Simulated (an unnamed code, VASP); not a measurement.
# ZrO2 (amorphous ZrO2) in two plane-wave programs, part 2 of 2

Aim: how closely do two programs agree when they are given the same cell, functional and k mesh? Of the first pair: The structure shown is the start of the unnamed-code relaxation below; VASP solves that cell, so the two are compared at the walk's first step.

VASP 6.6.1 and the unnamed code.

So far: The structure; the unnamed code: relaxation, PBE.

**3. VASP: single point, PBE, start cell, pair 1**

Level of this step: PBE; plane waves and PAW (Zr_sv, O) (VASP).

The same cell, functional, mesh and smearing now go to VASP, with its own data sets.

Lines of VASP's logs that name or quote its potential files are left out.

INCAR reads:

```
SYSTEM = ZrO2
PREC = Accurate
ENCUT = 520
EDIFF = 1E-06
NELM = 120
ISMEAR = -1
SIGMA = 0.025
LREAL = Auto
ALGO = Normal
GGA = PE
NBANDS = 400
LASPH = .TRUE.
LORBIT = 11
LWAVE = .FALSE.
LCHARG = .FALSE.
ISIF = 2
GGA_COMPAT = .FALSE.
EFERMI = MIDGAP
NCORE = 2
```

POSCAR reads:

```
ZrO2
1.0
   10.3283400000      0.0000000000      0.0000000000
    0.0000000000     10.3283400000      0.0000000000
    0.0000000000      0.0000000000     10.3283400000
Zr O
28 56
Direct
    0.5093074008      0.4730382617      0.0428820120
    0.7973498161      0.9479064400      0.3133901479
    0.9238367443      0.3958622586      0.5829107098
    0.1245311444      0.7313082257      0.6722958384
    0.2990800070      0.0328319943      0.0926383136
    0.7974660013      0.3954362463      0.1903403645
    0.1272034035      0.2423525949      0.8726281280
    0.6785407916      0.8215163327      0.9866832424
    0.5735674852      0.1612456600      0.2519959645
    0.9500074552      0.9696717962      0.9063218291
    0.6359492426      0.1703371500      0.5828719814
    0.8145161759      0.6805837143      0.4448730386
    0.9242433925      0.6002126189      0.9228007599
    0.2824945732      0.0255026461      0.7075289930
    0.3202353912      0.7093104991      0.9247759078
    0.2578923622      0.2877229061      0.4353264900
    0.0412747838      0.7901656994      0.1447570471
    0.9646274232      0.0054316570      0.5824846974
    0.8161330862      0.2835305577      0.8668479155
    0.2635273432      0.9631170159      0.3935482372
    0.5430398302      0.0786767283      0.8835979451
    0.0237695506      0.1377472082      0.1992285304
    0.6513340963      0.5575436130      0.7355877130
    0.1319089031      0.4577018185      0.1199999225
    0.5693267263      0.4543421305      0.4366432554
    0.2795221691      0.5982568351      0.3708340353
    0.3660801252      0.4362753356      0.7362170494
    0.5091040767      0.7923538536      0.2490913351
    0.9037754373      0.7635205657      0.2842663971
    0.6609096912      0.0640858066      0.4122443684
    0.9127313779      0.9806900238      0.1500144263
    0.1171630678      0.9676966483      0.0127222768
    0.9272835712      0.5526638356      0.1083039482
    0.9326280893      0.5939289373      0.5826299289
    0.2554524735      0.2773436971      0.7238530103
    0.3460865928      0.8335899089      0.0801290430
    0.3561947031      0.7885100607      0.3847762564
    0.8552487621      0.8673997951      0.5067125985
    0.3189573542      0.5349165500      0.0430369256
    0.8078161641      0.0975471373      0.6438788808
    0.0856187926      0.0670678928      0.7636270688
    0.4255862994      0.9993764729      0.2719991790
    0.9727313392      0.2842567150      0.7360524537
    0.9885615694      0.3345939425      0.2113311529
    0.4538967540      0.3565723049      0.9006190733
    0.5213712949      0.8806933157      0.8903366853
    0.5744679203      0.6719376008      0.0873131597
    0.7297590900      0.4140839670      0.0000387284
    0.5456927251      0.4061156004      0.6458927572
    0.4797189093      0.5902497400      0.3215037460
    0.1567241202      0.9116082546      0.5642823532
    0.4866900199      0.1313086130      0.0711634203
    0.6528445036      0.2220589175      0.7933026992
    0.4998189448      0.2598190997      0.4206193832
    0.8915082191      0.7937577578      0.9988052291
    0.9620229388      0.0716378431      0.3892397036
    0.0570275572      0.4262543642      0.9294523612
    0.9714920307      0.8461766363      0.7427427834
    0.2949457512      0.1113925374      0.5252247699
    0.6494170409      0.6190055711      0.5552683200
    0.1106373338      0.6888909544      0.9584308805
    0.9459216099      0.1723897548      0.9697589351
    0.3491751821      0.4580503740      0.5141290856
    0.6509274482      0.9241659357      0.1628528883
    0.7670545315      0.1968564164      0.2120573103
    0.1582248454      0.6581115649      0.5025299322
    0.1806969949      0.2323993982      0.0650927448
    0.2136645385      0.1451636952      0.2877035419
    0.5761526054      0.3701272421      0.2062770978
    0.4877744149      0.0681522878      0.6861315565
    0.7552326899      0.5129188234      0.3420104296
    0.6612098362      0.7932252424      0.3678132207
    0.3240017273      0.0818718206      0.8942385708
    0.0788510061      0.3308469706      0.4866319273
    0.2764335798      0.8335705447      0.7686230314
    0.7436335365      0.0042794873      0.9117825323
    0.8252536226      0.4648762531      0.7731832995
    0.1477004049      0.6346227951      0.2211197540
    0.2347521480      0.5838208270      0.7616616029
    0.1499756979      0.9198283558      0.2448215299
    0.2534192329      0.4113729796      0.2770048236
    0.7446888851      0.6829170999      0.8551422591
    0.4829527301      0.5982084246      0.8401543714
    0.7478355670      0.3332481309      0.5176340051
```

KPOINTS reads:

```
Automatic mesh
0
Gamma
1 1 1
0 0 0
```

PAW data sets: Zr_sv and O (PBE family, release 64).

Run with:

```
$ mpirun -np 8 vasp_gam
```

Numbers of over 12 decimals in the logs are rounded to 6 here.

Log:

```text
[banner, memory and clock lines left out]
running    8 mpi-ranks, on    1 nodes
[...]
LDA part: xc-table for (Slater+PW92), standard interpolation
 POSCAR, INCAR and KPOINTS ok, starting setup
[...]
entering main loop
       N       E                     dE             d eps       ncg     rms          rms(c)
DAV:   1     0.930805448261E+04    0.93081E+04   -0.42377E+05   800   0.179E+03
DAV:   2     0.491459902948E+02   -0.92589E+04   -0.89137E+04   944   0.532E+02
DAV:   3    -0.889789642104E+03   -0.93894E+03   -0.93418E+03  1000   0.165E+02
DAV:   4    -0.955150159367E+03   -0.65361E+02   -0.65282E+02  1384   0.352E+01
[...]
DAV:  17    -0.788020980387E+03   -0.53842E-06   -0.12074E-05   904   0.619E-03    0.545E-03
DAV:  18    -0.788020981403E+03   -0.10157E-05   -0.53755E-06   768   0.425E-03    0.336E-03
DAV:  19    -0.788020981960E+03   -0.55720E-06   -0.83729E-07   520   0.198E-03
   1 F= -.78802098E+03 E0= -.78802098E+03  d E =0.000000E+00
```

Parts of OUTCAR (step 3):

```text
  FREE ENERGIE OF THE ION-ELECTRON SYSTEM (eV)
  ---------------------------------------------------
  free  energy   TOTEN  =      -788.0209819599 eV

  energy  without entropy=     -788.0209819599  energy(sigma->0) =     -788.02098196
```

The run ends at a pressure of -2.25 GPa, with forces up to 0.69 eV/Å.

**4. Side by side**

Known differences besides the potentials themselves: the cutoff is 420 eV in the unnamed code and 520 eV in VASP (PREC = Accurate, projectors in real space). Total energies have different zeros and are not compared.

Forces on 8 of the 84 atoms, those with the largest forces and the largest differences (eV/Å; atoms numbered as in POSCAR):

```
atom         unnamed x, y, z            VASP x, y, z
 Zr1  -0.542, -0.058, -0.033   -0.510, -0.033, 0.010
 Zr4    0.455, 0.035, -0.451    0.420, 0.032, -0.410
Zr12   -0.326, 0.596, -0.179   -0.326, 0.585, -0.177
Zr13    0.242, -0.198, 0.385    0.246, -0.194, 0.319
Zr18  -0.618, -0.128, -0.223  -0.567, -0.108, -0.209
Zr20  -0.128, -0.077, -0.511  -0.123, -0.077, -0.478
Zr23   -0.150, 0.510, -0.227   -0.160, 0.501, -0.196
 O46     0.349, 0.244, 0.312     0.306, 0.224, 0.287
```

The forces differ by 16 meV/Å r.m.s., which is 9.4 % of the r.m.s. force of 0.169 eV/Å (both taken over all components).

**5. The unnamed code: relaxation, PBE**

This run makes the geometry at which the two programs are then compared. The cell compared in this pair holds 1108.71 Å³, against 1101.77 Å³ for the pair before.

The structure compared here is the end of the unnamed-code relaxation.

This is the run of step 2 again, met here at its other cell.

**6. VASP: single point, PBE, relaxed cell, pair 2**

The same cell, functional, mesh and smearing now go to VASP, with its own data sets.

INCAR, as its differences from that of step 3:

```diff
@@ -2,3 +2,3 @@
 PREC = Accurate
-ENCUT = 520
+ENCUT = 600
 EDIFF = 1E-06
```

POSCAR reads:

```
ZrO2
1.0
    9.8401420000     -0.1061840000     -0.1391920000
   -0.1061840000     10.3942010000      0.1595570000
   -0.1391920000      0.1595570000     10.8454580000
Zr O
28 56
Direct
    0.4884100000      0.4641600000      0.0168000000
    0.7942600000      0.9340300000      0.3059600000
    0.9198500000      0.3900600000      0.6010700000
    0.1231600000      0.7370500000      0.6624700000
    0.3061300000      0.0244600000      0.0799600000
    0.7959300000      0.4075900000      0.1904700000
    0.1566400000      0.2320500000      0.8809900000
    0.6773600000      0.8093400000      0.9892900000
    0.5663500000      0.1768300000      0.2348000000
    0.9598100000      0.9635100000      0.8883900000
    0.6164400000      0.1500600000      0.5478100000
    0.8278700000      0.6719800000      0.4349300000
    0.9235600000      0.5928500000      0.9422500000
    0.2880000000      0.0405000000      0.6934300000
    0.3262800000      0.7285200000      0.9277600000
    0.2525400000      0.2884400000      0.4572400000
    0.0481400000      0.8016400000      0.1407500000
    0.9507700000      0.0019900000      0.5726800000
    0.8449500000      0.3031100000      0.8893400000
    0.2699700000      0.9749800000      0.3853500000
    0.5597200000      0.0724700000      0.8807600000
    0.0196500000      0.1395100000      0.2133500000
    0.6539600000      0.5702700000      0.7351500000
    0.1323400000      0.4817900000      0.1375200000
    0.5691500000      0.4580800000      0.4652300000
    0.2782700000      0.6070200000      0.3805900000
    0.3433600000      0.4401300000      0.7275500000
    0.5121300000      0.7569100000      0.2348300000
    0.9198200000      0.7692800000      0.2897300000
    0.6469300000      0.0597300000      0.3903100000
    0.9119800000      0.9818100000      0.1546000000
    0.1266500000      0.9306300000      0.9925700000
    0.9329800000      0.5683700000      0.1287100000
    0.9486400000      0.5815600000      0.5683700000
    0.2660700000      0.2599700000      0.6860600000
    0.3518300000      0.8215400000      0.0893300000
    0.3636400000      0.8028200000      0.3558300000
    0.8540700000      0.8540200000      0.5040500000
    0.3240800000      0.5427700000      0.0643300000
    0.7919900000      0.0946600000      0.6293100000
    0.0907700000      0.0704500000      0.7609300000
    0.4043800000      0.0466700000      0.2559400000
    0.9948800000      0.2999200000      0.7544200000
    0.9908900000      0.3375200000      0.2022300000
    0.3440800000      0.3560300000      0.9029800000
    0.5049400000      0.8630100000      0.9002700000
    0.5739900000      0.6498800000      0.0802500000
    0.7592200000      0.4393700000      0.0021900000
    0.5386300000      0.4203400000      0.6672200000
    0.4797200000      0.5797800000      0.3324800000
    0.1600600000      0.9441600000      0.5580900000
    0.5042400000      0.1200900000      0.0572800000
    0.6611200000      0.2382300000      0.8522900000
    0.5077700000      0.2803700000      0.4043900000
    0.8965800000      0.7920100000      0.0006100000
    0.9407900000      0.0617200000      0.3866000000
    0.0436000000      0.4171800000      0.9605800000
    0.9702100000      0.8478700000      0.7323600000
    0.3554500000      0.1054700000      0.5130000000
    0.6633800000      0.6190200000      0.5587100000
    0.1187600000      0.6743100000      0.9781600000
    0.9607800000      0.1555700000      0.9520000000
    0.3448100000      0.4685600000      0.5215600000
    0.6460700000      0.8953500000      0.1558600000
    0.7705600000      0.2075200000      0.2084600000
    0.1732600000      0.7013900000      0.4971600000
    0.1852500000      0.1838800000      0.0759500000
    0.1804200000      0.1595100000      0.3379600000
    0.5684500000      0.3666000000      0.1648100000
    0.5074200000      0.0650300000      0.6967100000
    0.7537100000      0.5020200000      0.3490000000
    0.6649700000      0.7762200000      0.3590800000
    0.3265600000      0.0851100000      0.8825400000
    0.0628100000      0.3175000000      0.5037200000
    0.2732800000      0.8343500000      0.7651200000
    0.7450600000      0.9805500000      0.9012200000
    0.8273500000      0.4739500000      0.7716400000
    0.1581900000      0.6528800000      0.2303100000
    0.2052400000      0.5800000000      0.7474600000
    0.1578600000      0.9528600000      0.2252100000
    0.2314800000      0.4237000000      0.3037300000
    0.7423900000      0.6777100000      0.8648200000
    0.4722000000      0.5816700000      0.8429500000
    0.7309000000      0.3280100000      0.5390700000
```

KPOINTS is that of step 3.

Run with:

```
$ mpirun -np 8 vasp_gam
```

Log:

```text
[... set-up lines as in an earlier step ...]
 entering main loop
       N       E                     dE             d eps       ncg     rms          rms(c)
DAV:   1     0.100561061638E+05    0.10056E+05   -0.45761E+05   800   0.200E+03
DAV:   2     0.179252294968E+03   -0.98769E+04   -0.94905E+04   928   0.563E+02
DAV:   3    -0.884579819554E+03   -0.10638E+04   -0.10583E+04   984   0.177E+02
DAV:   4    -0.955507270350E+03   -0.70927E+02   -0.70832E+02  1376   0.382E+01
[...]
DAV:  17    -0.789597312132E+03   -0.14785E-05   -0.15402E-05   792   0.728E-03    0.721E-03
DAV:  18    -0.789597313692E+03   -0.15594E-05   -0.82014E-06   848   0.559E-03    0.299E-03
DAV:  19    -0.789597314663E+03   -0.97148E-06   -0.81275E-07   576   0.220E-03
   1 F= -.78959731E+03 E0= -.78959731E+03  d E =0.000000E+00
```

OUTCAR, selected parts (step 6):

```text
  FREE ENERGIE OF THE ION-ELECTRON SYSTEM (eV)
  ---------------------------------------------------
  free  energy   TOTEN  =      -789.5973146631 eV

  energy  without entropy=     -789.5973146631  energy(sigma->0) =     -789.59731466
```

The run ends at a pressure of 0.09 GPa, with forces up to 0.088 eV/Å.

**7. Side by side**

What differs besides the data sets and the points named for the pairs above, as far as they apply: the cutoff is 420 eV in the unnamed code and 600 eV in VASP (PREC = Accurate, projectors in real space). Total energies have different zeros and are not compared.

Compared:

```
              quantity  unnamed  VASP  difference
        pressure (GPa)   -0.02   0.09       -0.11
gap on the k mesh (eV)   3.422  3.417      +0.006
```

The largest component of a force difference here is 71 meV/Å. A gap on the mesh is an upper bound, since the band edges may lie between its points.

**8. What came out**

```
r.m.s. force difference (single point, PBE, start cell, pair 1)   : 16 meV/Å
r.m.s. force difference (single point, PBE, relaxed cell, pair 2) : 17 meV/Å
```

**Reading.** The r.m.s. force difference is 17 meV/Å (single point, PBE, relaxed cell, pair 2), beyond the 12 meV/Å picked in this series as the mark of a large difference. What causes the difference of the single point, PBE, start cell, pair 1 pair stays open here. What causes the difference of the single point, PBE, relaxed cell, pair 2 pair stays open here. Such differences can come from data sets, numerical settings and the points named under the comparisons, not from the functional's error against experiment.

[Lines on the potential files, build, host, timing and source positions are cut from VASP's logs without a mark.]

[Logs are printed without paths, hosts, clocks, repeated set-up lines and the standing remarks that a program may print on its own settings, such as how far it seeks lower states.]

[Hosts, paths, dates, database ids (printed as entryN), source tags and the programs' standing remarks are cut or masked in the printed files.]

[VASP runs that did not converge can be left out without a line of their own.]
